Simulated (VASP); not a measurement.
OSZICAR of a VASP run on Pt$_{16}$HO:

File OSZICAR:
```
...
  13 F= -.99654436E+02 E0= -.99651205E+02  d E =-.345549E-02
       N       E                     dE             d eps       ncg     rms          rms(c)
DAV:   1    -0.996599815075E+02   -0.55379E-02   -0.24455E+00  1200   0.401E+00    0.321E-01
DAV:   2    -0.996670765369E+02   -0.70950E-02   -0.41459E-02  1308   0.765E-01    0.764E-01
DAV:   3    -0.996648743641E+02    0.22022E-02   -0.23166E-02  1324   0.654E-01    0.505E-01
DAV:   4    -0.996636357675E+02    0.12386E-02   -0.94543E-03  1392   0.462E-01    0.368E-01
DAV:   5    -0.996628668009E+02    0.76897E-03   -0.15341E-03  1392   0.205E-01    0.174E-01
DAV:   6    -0.996629475083E+02   -0.80707E-04   -0.14250E-03  1352   0.154E-01    0.162E-01
DAV:   7    -0.996627856049E+02    0.16190E-03   -0.66533E-04  1360   0.111E-01    0.471E-02
DAV:   8    -0.996627740513E+02    0.11554E-04   -0.79829E-05  1264   0.462E-02    0.308E-02
DAV:   9    -0.996627640564E+02    0.99949E-05   -0.36175E-05   816   0.311E-02
  14 F= -.99662764E+02 E0= -.99659610E+02  d E =-.117831E-01
       N       E                     dE             d eps       ncg     rms          rms(c)
DAV:   1    -0.996591855205E+02    0.35885E-02   -0.97850E+00  1200   0.801E+00    0.664E-01
DAV:   2    -0.996812378680E+02   -0.22052E-01   -0.15379E-01  1308   0.145E+00    0.119E+00
DAV:   3    -0.996862099450E+02   -0.49721E-02   -0.90850E-02  1376   0.135E+00    0.140E+00
DAV:   4    -0.996746322960E+02    0.11578E-01   -0.64670E-02  1416   0.115E+00    0.814E-01
DAV:   5    -0.996708421833E+02    0.37901E-02   -0.86740E-03  1376   0.444E-01    0.378E-01
DAV:   6    -0.996710245978E+02   -0.18241E-03   -0.59559E-03  1344   0.317E-01    0.318E-01
DAV:   7    -0.996703344270E+02    0.69017E-03   -0.25001E-03  1344   0.219E-01    0.825E-02
DAV:   8    -0.996703158267E+02    0.18600E-04   -0.30666E-04  1328   0.890E-02    0.693E-02
DAV:   9    -0.996702647079E+02    0.51119E-04   -0.16010E-04  1288   0.641E-02    0.334E-02
DAV:  10    -0.996702609759E+02    0.37319E-05   -0.29975E-05   824   0.252E-02
  15 F= -.99670261E+02 E0= -.99667406E+02  d E =-.192800E-01
       N       E                     dE             d eps       ncg     rms          rms(c)
DAV:   1    -0.996702519258E+02    0.12782E-04   -0.43582E-02  1208   0.534E-01    0.535E-02
DAV:   2    -0.996708092321E+02   -0.55731E-03   -0.17267E-03  1316   0.172E-01    0.258E-01
DAV:   3    -0.996703693961E+02    0.43984E-03   -0.18339E-03  1396   0.189E-01    0.941E-02
DAV:   4    -0.996703263096E+02    0.43087E-04   -0.16256E-04  1328   0.634E-02    0.550E-02
DAV:   5    -0.996703104514E+02    0.15858E-04   -0.33705E-05   768   0.301E-02    0.283E-02
DAV:   6    -0.996703110760E+02   -0.62456E-06   -0.21315E-05   656   0.203E-02
  16 F= -.99670311E+02 E0= -.99667476E+02  d E =-.193301E-01
       N       E                     dE             d eps       ncg     rms          rms(c)
DAV:   1    -0.996710332657E+02   -0.72281E-03   -0.17843E-01  1200   0.107E+00    0.892E-02
DAV:   2    -0.996758153449E+02   -0.47821E-02   -0.12504E-02  1348   0.476E-01    0.797E-01
DAV:   3    -0.996713082784E+02    0.45071E-02   -0.72701E-03  1344   0.373E-01    0.136E-01
DAV:   4    -0.996712998925E+02    0.83859E-05   -0.45865E-04  1380   0.100E-01    0.120E-01
DAV:   5    -0.996712212994E+02    0.78593E-04   -0.15785E-04  1328   0.601E-02    0.446E-02
DAV:   6    -0.996712325502E+02   -0.11251E-04   -0.72169E-05  1176   0.366E-02    0.445E-02
DAV:   7    -0.996712237054E+02    0.88448E-05   -0.45279E-05   780   0.306E-02
  17 F= -.99671224E+02 E0= -.99668429E+02  d E =-.912629E-03
       N       E                     dE             d eps       ncg     rms          rms(c)
DAV:   1    -0.996710804539E+02    0.15210E-03   -0.10390E+00  1200   0.257E+00    0.207E-01
DAV:   2    -0.996844293175E+02   -0.13349E-01   -0.41081E-02  1304   0.836E-01    0.132E+00
DAV:   3    -0.996728308470E+02    0.11598E-01   -0.18205E-02  1328   0.586E-01    0.307E-01
DAV:   4    -0.996728185215E+02    0.12326E-04   -0.20518E-03  1352   0.233E-01    0.318E-01
DAV:   5    -0.996722588610E+02    0.55966E-03   -0.83063E-04  1328   0.146E-01    0.124E-01
DAV:   6    -0.996722711073E+02   -0.12246E-04   -0.37808E-04  1332   0.833E-02    0.923E-02
DAV:   7    -0.996722428165E+02    0.28291E-04   -0.16246E-04  1332   0.645E-02    0.606E-02
DAV:   8    -0.996722251711E+02    0.17645E-04   -0.67651E-05   960   0.373E-02    0.409E-02
DAV:   9    -0.996722188843E+02    0.62868E-05   -0.31085E-05   704   0.239E-02
  18 F= -.99672219E+02 E0= -.99669548E+02  d E =-.190781E-02
       N       E                     dE             d eps       ncg     rms          rms(c)
DAV:   1    -0.996723059516E+02   -0.80780E-04   -0.76815E-02  1216   0.760E-01    0.109E-01
DAV:   2    -0.996759766881E+02   -0.36707E-02   -0.11302E-02  1616   0.410E-01    0.754E-01
DAV:   3    -0.996725516116E+02    0.34251E-02   -0.78062E-03  1364   0.357E-01    0.251E-01
DAV:   4    -0.996726159545E+02   -0.64343E-04   -0.16362E-03  1392   0.184E-01    0.239E-01
DAV:   5    -0.996723916366E+02    0.22432E-03   -0.38872E-04  1436   0.928E-02    0.147E-01
DAV:   6    -0.996723382077E+02    0.53429E-04   -0.13598E-04  1296   0.595E-02    0.872E-02
DAV:   7    -0.996723011436E+02    0.37064E-04   -0.68700E-05  1084   0.411E-02    0.323E-02
DAV:   8    -0.996722959751E+02    0.51685E-05   -0.14011E-05   724   0.153E-02
  19 F= -.99672296E+02 E0= -.99669670E+02  d E =-.770908E-04
       N       E                     dE             d eps       ncg     rms          rms(c)
DAV:   1    -0.996723544494E+02   -0.53306E-04   -0.12649E-02  1220   0.308E-01    0.486E-02
DAV:   2    -0.996743933716E+02   -0.20389E-02   -0.52548E-03  1744   0.296E-01    0.529E-01
DAV:   3    -0.996723759014E+02    0.20175E-02   -0.37650E-03  1604   0.263E-01    0.115E-01
DAV:   4    -0.996723664862E+02    0.94152E-05   -0.20146E-04  1336   0.602E-02    0.722E-02
DAV:   5    -0.996723513554E+02    0.15131E-04   -0.56911E-05  1084   0.320E-02    0.461E-02
DAV:   6    -0.996723483214E+02    0.30340E-05   -0.17837E-05   740   0.214E-02
  20 F= -.99672348E+02 E0= -.99669715E+02  d E =-.129437E-03
       N       E                     dE             d eps       ncg     rms          rms(c)
DAV:   1    -0.996724649974E+02   -0.11364E-03   -0.68578E-02  1208   0.703E-01    0.490E-02
DAV:   2    -0.996728955565E+02   -0.43056E-03   -0.17558E-03  1308   0.174E-01    0.220E-01
DAV:   3    -0.996725663811E+02    0.32918E-03   -0.93579E-04  1348   0.137E-01    0.635E-02
DAV:   4    -0.996725464945E+02    0.19887E-04   -0.15112E-04  1188   0.477E-02    0.412E-02
DAV:   5    -0.996725458626E+02    0.63187E-06   -0.61910E-05   964   0.317E-02
  21 F= -.99672546E+02 E0= -.99669982E+02  d E =-.197541E-03
       N       E                     dE             d eps       ncg     rms          rms(c)
DAV:   1    -0.996724785163E+02    0.67978E-04   -0.12021E-01  1208   0.933E-01    0.770E-02
DAV:   2    -0.996727366449E+02   -0.25813E-03   -0.20600E-03  1316   0.171E-01    0.135E-01
DAV:   3    -0.996728436903E+02   -0.10705E-03   -0.10830E-03  1352   0.153E-01    0.176E-01
DAV:   4    -0.996726645836E+02    0.17911E-03   -0.10272E-03  1444   0.137E-01    0.104E-01
DAV:   5    -0.996726171649E+02    0.47419E-04   -0.18001E-04  1288   0.550E-02    0.392E-02
DAV:   6    -0.996726086191E+02    0.85458E-05   -0.68596E-05  1196   0.419E-02
  22 F= -.99672609E+02 E0= -.99670137E+02  d E =-.260298E-03
       N       E                     dE             d eps       ncg     rms          rms(c)
DAV:   1    -0.996726098391E+02    0.73259E-05   -0.29648E-03  1208   0.147E-01    0.131E-02
DAV:   2    -0.996726427058E+02   -0.32867E-04   -0.11511E-04  1204   0.491E-02    0.647E-02
DAV:   3    -0.996726172436E+02    0.25462E-04   -0.10777E-04   788   0.474E-02    0.293E-02
DAV:   4    -0.996726110410E+02    0.62026E-05   -0.17020E-05   704   0.173E-02
  23 F= -.99672611E+02 E0= -.99670130E+02  d E =-.262720E-03
       N       E                     dE             d eps       ncg     rms          rms(c)
DAV:   1    -0.996726262450E+02   -0.90014E-05   -0.27468E-02  1208   0.434E-01    0.302E-02
DAV:   2    -0.996729218548E+02   -0.29561E-03   -0.98542E-04  1320   0.127E-01    0.196E-01
DAV:   3    -0.996726597421E+02    0.26211E-03   -0.63901E-04  1300   0.108E-01    0.446E-02
DAV:   4    -0.996726558521E+02    0.38899E-05   -0.49573E-05   884   0.304E-02
  24 F= -.99672656E+02 E0= -.99670194E+02  d E =-.448111E-04
       N       E                     dE             d eps       ncg     rms          rms(c)
DAV:   1    -0.996726556215E+02    0.41205E-05   -0.30484E-05   856   0.242E-02    0.276E-02
DAV:   2    -0.996726930525E+02   -0.37431E-04   -0.16729E-04  1268   0.540E-02    0.770E-02
DAV:   3    -0.996726641368E+02    0.28916E-04   -0.17727E-04  1236   0.525E-02    0.426E-02
DAV:   4    -0.996726542569E+02    0.98799E-05   -0.29378E-05   740   0.231E-02
  25 F= -.99672654E+02 E0= -.99670195E+02  d E =-.432159E-04
       N       E                     dE             d eps       ncg     rms          rms(c)
DAV:   1    -0.996726794117E+02   -0.15275E-04   -0.95592E-03  1208   0.277E-01    0.262E-02
DAV:   2    -0.996727700826E+02   -0.90671E-04   -0.39682E-04  1352   0.755E-02    0.115E-01
DAV:   3    -0.996727133333E+02    0.56749E-04   -0.30560E-04  1204   0.732E-02    0.581E-02
DAV:   4    -0.996726960450E+02    0.17288E-04   -0.11977E-04   888   0.513E-02    0.377E-02
DAV:   5    -0.996726911218E+02    0.49232E-05   -0.14579E-05   688   0.174E-02
  26 F= -.99672691E+02 E0= -.99670249E+02  d E =-.368648E-04
```

Problem. Which electronic solver shows in the log?

Solution. It is blocked Davidson (ALGO = Normal, or the opening steps of other solvers). The INCAR had ALGO = Normal.

Problem. Can the final energy be trusted as converged?

Solution. Self-consistency was reached, and the largest force fell to 0.024 eV/Å, but only for an OH that symmetry held upright. It stopped with EDIFF = 1E-5, NELM = 100, NSW = 50 and EDIFFG = -0.03 after 26 ionic steps (PBE GGA, plane waves, VASP's PBE PAW potentials (set 64)).

The cell is a thin slab with vacuum, built from Pt (fcc): (100) face, OH adsorbed upright on top of a Pt atom. The relaxation kept this fourfold symmetry, so the OH could not tilt, and a tilted OH may lie lower.
